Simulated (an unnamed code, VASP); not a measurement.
# GeN in two plane-wave programs, part 2 of 2

Wanted: the spread between two codes on one cell, functional and k mesh. The cell is generated by rule, not measured, and may not be a known phase. The cell is taken from a series of runs on this material, whose earlier steps may have relaxed, scaled, displaced or heated it; both programs get it as it stands.

VASP 6.6.1 and the unnamed code.

So far: The structure; the unnamed code: zone-centre phonons, PBE.

## (3) VASP: zone-centre phonons, PBE

Level of this step: PBE; plane waves and PAW (Ge_d, N); invented cell (VASP).

The same cell, functional, mesh and smearing now go to VASP, with its own data sets.

Lines of VASP's logs that name or quote its potential files are left out.

File INCAR:

```
SYSTEM = GeN
PREC = Accurate
ENCUT = 600
EDIFF = 1E-08
NELM = 120
ISMEAR = 1
SIGMA = 0.15
LREAL = .FALSE.
ALGO = Normal
GGA = PE
NBANDS = 15
LORBIT = 11
LWAVE = .FALSE.
LCHARG = .FALSE.
ISIF = 2
IBRION = 8
LASPH = .TRUE.
GGA_COMPAT = .FALSE.
KPAR = 2
```

File POSCAR:

```
GeN
1.0
    0.0000000000      2.2329588800      2.2329588800
    2.2329588800      0.0000000000      2.2329588800
    2.2329588800      2.2329588800      0.0000000000
Ge N
1 1
Direct
    0.0000000000      0.0000000000      0.0000000000
    0.5000000000      0.5000000000      0.5000000000
```

File KPOINTS:

```
Automatic mesh
0
Gamma
16 16 16
0 0 0
```

The projector-augmented-wave data sets are Ge_d and N (PBE family, release 64).

Command:

```console
> mpirun -np 2 vasp_std
```

Numbers of over 12 decimals in the logs are rounded to 6 here.

Output:

```text
[banner, memory and clock lines left out]
running    2 mpi-ranks, on    1 nodes
 distrk:  each k-point on    1 cores,    2 groups
 distr:  one band on    1 cores,    1 groups

 POSCAR found type information on POSCAR GeN
 POSCAR found :  2 types and       2 ions
 LDA part: xc-table for (Slater+PW92), standard interpolation
 POSCAR, INCAR and KPOINTS ok, starting setup
 FFT: planning ... GRIDC
 FFT: planning ... GRID_SOFT
 FFT: planning ... GRID
 WAVECAR not read
 entering main loop
       N       E                     dE             d eps       ncg     rms          rms(c)
DAV:   1     0.112851787137E+03    0.11285E+03   -0.10441E+04  4868   0.361E+03
DAV:   2    -0.153882377226E+01   -0.11439E+03   -0.10904E+03  4980   0.547E+02
DAV:   3    -0.125120054578E+02   -0.10973E+02   -0.10860E+02  4812   0.109E+02
DAV:   4    -0.127038827713E+02   -0.19188E+00   -0.19150E+00  5386   0.158E+01
DAV:   5    -0.127058761579E+02   -0.19934E-02   -0.19933E-02  5183   0.171E+00    0.632E+00
DAV:   6    -0.115578388165E+02    0.11480E+01   -0.48795E+00  5838   0.231E+01    0.254E+00
DAV:   7    -0.115385736447E+02    0.19265E-01   -0.25797E-01  5127   0.528E+00    0.136E+00
DAV:   8    -0.115359000442E+02    0.26736E-02   -0.40172E-02  5379   0.273E+00    0.451E-01
DAV:   9    -0.115338408952E+02    0.20591E-02   -0.73228E-03  6505   0.119E+00    0.127E-01
DAV:  10    -0.115339659902E+02   -0.12509E-03   -0.36892E-04  5729   0.234E-01    0.408E-02
DAV:  11    -0.115339589589E+02    0.70313E-05   -0.19375E-05  5739   0.103E-01    0.980E-03
DAV:  12    -0.115339599027E+02   -0.94380E-06   -0.46385E-06  6556   0.476E-02    0.192E-03
DAV:  13    -0.115339597893E+02    0.11338E-06   -0.31043E-07  5550   0.102E-02    0.733E-04
DAV:  14    -0.115339597050E+02    0.84387E-07   -0.90491E-09  4443   0.144E-03    0.370E-04
DAV:  15    -0.115339596939E+02    0.11073E-07   -0.17461E-09  2861   0.558E-04    0.197E-04
DAV:  16    -0.115339596942E+02   -0.31559E-09   -0.75635E-10  2595   0.653E-04
   1 F= -.11533960E+02 E0= -.11533889E+02  d E =-.211204E-03
 Linear response reoptimize wavefunctions to high precision
DAV:   1    -0.115339596956E+02   -0.13820E-08   -0.15714E-10  2763   0.246E-04
DAV:   2    -0.115339596956E+02    0.14552E-10   -0.46494E-11  2595   0.103E-04
 Linear response DOF=           2
 Linear response progress:
  Degree of freedom:   1/  2
       N       E                     dE             d eps       ncg     rms          rms(c)
RMM:   1    -0.181078155652E+00   -0.18108E+00    0.61672E+00 12300   0.526E+01
RMM:   2    -0.186451771684E+00   -0.53736E-02   -0.65759E-03 18766   0.819E-01    0.668E-02
RMM:   3    -0.186166862278E+00    0.28491E-03   -0.18446E-04 19548   0.158E-01    0.394E-02
RMM:   4    -0.185805868907E+00    0.36099E-03   -0.40040E-05 20691   0.681E-02    0.488E-03
RMM:   5    -0.185812228250E+00   -0.63593E-05   -0.29637E-06 21394   0.153E-02    0.145E-03
RMM:   6    -0.185810323183E+00    0.19051E-05   -0.71647E-07 21865   0.590E-03    0.296E-04
RMM:   7    -0.185812738266E+00   -0.24151E-05   -0.24890E-07 21970   0.256E-03    0.101E-04
RMM:   8    -0.185813288868E+00   -0.55060E-06   -0.25516E-07 22224   0.130E-03    0.925E-05
RMM:   9    -0.185813927622E+00   -0.63875E-06    0.96627E-07 22277   0.745E-04    0.497E-05
RMM:  10    -0.185814162577E+00   -0.23496E-06   -0.10942E-07 22237   0.464E-04    0.184E-05
RMM:  11    -0.185814448637E+00   -0.28606E-06   -0.36951E-07 22158   0.307E-04    0.167E-06
RMM:  12    -0.185814462884E+00   -0.14247E-07   -0.48553E-07 21960   0.207E-04    0.750E-06
RMM:  13    -0.185814394256E+00    0.68628E-07   -0.41015E-07 21264   0.151E-04    0.214E-05
RMM:  14    -0.185814469404E+00   -0.75147E-07   -0.30558E-07 20854   0.113E-04    0.163E-05
RMM:  15    -0.185814514232E+00   -0.44829E-07   -0.23547E-07 21029   0.884E-05    0.134E-05
RMM:  16    -0.185814570338E+00   -0.56106E-07   -0.18281E-07 21314   0.725E-05    0.815E-06
RMM:  17    -0.185814639013E+00   -0.68675E-07   -0.16476E-07 22338   0.620E-05    0.904E-07
RMM:  18    -0.185814642094E+00   -0.30816E-08   -0.13501E-07 17873   0.517E-05    0.140E-06
RMM:  19    -0.185814648639E+00   -0.65444E-08   -0.10149E-07 14965   0.460E-05    0.119E-06
RMM:  20    -0.185814664005E+00   -0.15366E-07   -0.76520E-08 17957   0.427E-05    0.297E-07
RMM:  21    -0.185814663150E+00    0.85538E-09   -0.56583E-08 10599   0.395E-05    0.148E-07
 first order change of Fermi-energy  -0.42197E-03
 force on displaced ion       1 direction 1 :   1.701   0.000   0.000
 Linear response progress:
  Degree of freedom:   2/  2
       N       E                     dE             d eps       ncg     rms          rms(c)
RMM:   1    -0.223390204208E+00   -0.22339E+00    0.17044E-01 20851   0.262E+00
RMM:   2    -0.224208415316E+00   -0.81821E-03   -0.45183E-03 18706   0.569E-01    0.106E-01
RMM:   3    -0.225087888080E+00   -0.87947E-03   -0.19510E-04 18805   0.989E-02    0.625E-02
RMM:   4    -0.226220388646E+00   -0.11325E-02   -0.12420E-04 19240   0.682E-02    0.162E-02
RMM:   5    -0.226243163051E+00   -0.22774E-04   -0.38179E-06 19534   0.167E-02    0.252E-03
RMM:   6    -0.226223903233E+00    0.19260E-04   -0.55065E-08 19149   0.176E-03    0.104E-03
RMM:   7    -0.226215562986E+00    0.83402E-05   -0.11855E-08 19809   0.906E-04    0.762E-05
RMM:   8    -0.226215625650E+00   -0.62664E-07   -0.53753E-09 18901   0.156E-04    0.448E-05
RMM:   9    -0.226215407988E+00    0.21766E-06   -0.64547E-09 19818   0.692E-05    0.893E-06
RMM:  10    -0.226215279389E+00    0.12860E-06   -0.25073E-09 19720   0.406E-05    0.349E-06
RMM:  11    -0.226215296104E+00   -0.16715E-07   -0.48781E-09 16997   0.327E-05    0.196E-07
RMM:  12    -0.226215296581E+00   -0.47665E-09   -0.51476E-09 10966   0.302E-05    0.963E-08
 first order change of Fermi-energy   0.16711E-02
 force on displaced ion       2 direction 1 :   1.694   0.000   0.000
 Linear response finished
```

From OUTCAR (step 3):

```text
ion  position               nearest neighbor table
   1  0.000  0.000  0.000-   2 2.23   2 2.23   2 2.23   2 2.23   2 2.23   2 2.23
   2  0.500  0.500  0.500-   1 2.23   1 2.23   1 2.23   1 2.23   1 2.23   1 2.23

  LATTYP: Found a face centered cubic cell.
 ALAT       =     4.4659177600

 Subroutine GETGRP returns: Found 48 space group operations
 (whereof 48 operations were pure point group operations)

The static configuration has the point symmetry O_h .

 Found    145 irreducible k-points:

   k-points           NKPTS =    145   k-points in BZ     NKDIM =    145   number of bands    NBANDS=     15

   dimension x,y,z NGX =    28 NGY =   28 NGZ =   28
   dimension x,y,z NGXF=    56 NGYF=   56 NGZF=   56

   ENCUT  =  600.0 eV  44.10 Ry    6.64 a.u.   6.31  6.31  6.31*2*pi/ulx,y,z

   NELECT =      19.0000    total number of electrons

 k-points in reciprocal lattice and weights: Automatic mesh
   0.00000000  0.00000000  0.00000000       0.000
   0.06250000  0.00000000  0.00000000       0.002
   0.12500000  0.00000000  0.00000000       0.002
   0.18750000  0.00000000  0.00000000       0.002
   0.25000000  0.00000000  0.00000000       0.002
   0.31250000  0.00000000  0.00000000       0.002
   0.37500000  0.00000000  0.00000000       0.002
   0.43750000  0.00000000  0.00000000       0.002
   0.50000000  0.00000000  0.00000000       0.001
[...]
-0.31250000  0.50000000  0.18750000       0.003
  -0.25000000  0.50000000  0.25000000       0.001

 average (electrostatic) potential at core
       1 -71.3339       2 -60.9751

  Total        0.3551151      0.3551151      0.3551151     -0.0000000      0.0000000     -0.0000000
  in kB       25.5509766     25.5509766     25.5509766     -0.0000000      0.0000000     -0.0000000
  external PRESSURE =      25.5509766 kB  Pullay stress =       0.0000000 kB

  energy-cutoff  :      600.00
  volume of cell :       22.27
      direct lattice vectors                 reciprocal lattice vectors
     0.000000000  2.232958880  2.232958880    -0.223918140  0.223918140  0.223918140
     2.232958880  0.000000000  2.232958880     0.223918140 -0.223918140  0.223918140
     2.232958880  2.232958880  0.000000000     0.223918140  0.223918140 -0.223918140

 POSITION                                       TOTAL-FORCE (eV/Angst)
 -----------------------------------------------------------------------------------
      0.00000      0.00000      0.00000         0.000000      0.000000      0.000000
      2.23296      2.23296      2.23296        -0.000000     -0.000000     -0.000000
 -----------------------------------------------------------------------------------
    total drift:                                0.000000      0.000000      0.000000

 Eigenvectors and eigenvalues of the dynamical matrix
 ----------------------------------------------------

   1 f  =    0.004785 THz     0.030064 2PiTHz    0.159603 cm-1     0.019788 meV
             X         Y         Z           dx          dy          dz
      0.000000  0.000000  0.000000    -0.013623   -0.042491    0.914200
      2.232959  2.232959  2.232959    -0.005995   -0.018700    0.402320

   2 f  =    0.004785 THz     0.030064 2PiTHz    0.159603 cm-1     0.019788 meV
             X         Y         Z           dx          dy          dz
      0.000000  0.000000  0.000000    -0.104706   -0.908225   -0.043774
      2.232959  2.232959  2.232959    -0.046079   -0.399691   -0.019264

   3 f  =    0.004785 THz     0.030064 2PiTHz    0.159603 cm-1     0.019788 meV
             X         Y         Z           dx          dy          dz
      0.000000  0.000000  0.000000    -0.909178    0.105233   -0.008657
      2.232959  2.232959  2.232959    -0.400110    0.046311   -0.003810

   4 f/i=    5.940981 THz    37.328282 2PiTHz  198.169781 cm-1    24.569910 meV
             X         Y         Z           dx          dy          dz
      0.000000  0.000000  0.000000    -0.000000    0.402799   -0.000000
      2.232959  2.232959  2.232959     0.000000   -0.915288   -0.000000

   5 f/i=    5.940981 THz    37.328282 2PiTHz  198.169781 cm-1    24.569910 meV
             X         Y         Z           dx          dy          dz
      0.000000  0.000000  0.000000     0.000000    0.000000   -0.402799
      2.232959  2.232959  2.232959     0.000000    0.000000    0.915288

   6 f/i=    5.940981 THz    37.328282 2PiTHz  198.169781 cm-1    24.569910 meV
             X         Y         Z           dx          dy          dz
      0.000000  0.000000  0.000000    -0.402799   -0.000000   -0.000000
      2.232959  2.232959  2.232959     0.915288    0.000000   -0.000000

 ELASTIC MODULI CONTR FROM IONIC RELAXATION (kBar)
 Direction    XX          YY          ZZ          XY          YZ          ZX
 --------------------------------------------------------------------------------
 XX           0.0000      0.0000      0.0000      0.0000      0.0000      0.0000
 YY           0.0000      0.0000      0.0000      0.0000      0.0000      0.0000
 ZZ           0.0000      0.0000      0.0000      0.0000      0.0000      0.0000
 XY           0.0000      0.0000      0.0000      0.0000      0.0000      0.0000
 YZ           0.0000      0.0000      0.0000      0.0000      0.0000      0.0000
 ZX           0.0000      0.0000      0.0000      0.0000      0.0000      0.0000
 --------------------------------------------------------------------------------
```

This run has no spin polarisation. Its electron count is odd, so without a moment it is a metal by construction.

## (4) Differences

Known differences besides the potentials themselves: VASP's run holds the zone centre alone; the cutoff is 420 eV in the unnamed code and 600 eV in VASP. Total energies have different zeros and are not compared.

Compared:

```csv
quantity,unnamed code,VASP,difference
"optical mode 1 to 3 (imaginary, printed as negative) (cm⁻¹)",-200.4,-198.2,-2.3
```

Modes are paired by rising frequency, not by their patterns, so a pair may set unlike modes beside each other; they are those without the splitting of longitudinal modes.

## (5) Results

```json
{"r.m.s. difference of the optical zone-centre modes, each program's sorted by frequency (zone-centre phonons, PBE)": "2.3 cm⁻¹"}
```

**Reading.** The r.m.s. difference of the optical zone-centre modes, each program's sorted by frequency is 2.3 cm⁻¹ (zone-centre phonons, PBE). Such differences can come from data sets, numerical settings and the points named under the comparisons, not from the functional's error against experiment.

[Lines on the potential files, build, host, timing and source positions are cut from VASP's logs without a mark.]

[Logs are printed without paths, hosts, clocks, repeated set-up lines and the standing remarks that a program may print on its own settings, such as how far it seeks lower states.]

[Hosts, paths, dates, database ids (printed as entryN), source tags and the programs' standing remarks are cut or masked in the printed files.]

[VASP runs that did not converge can be left out without a line of their own.]
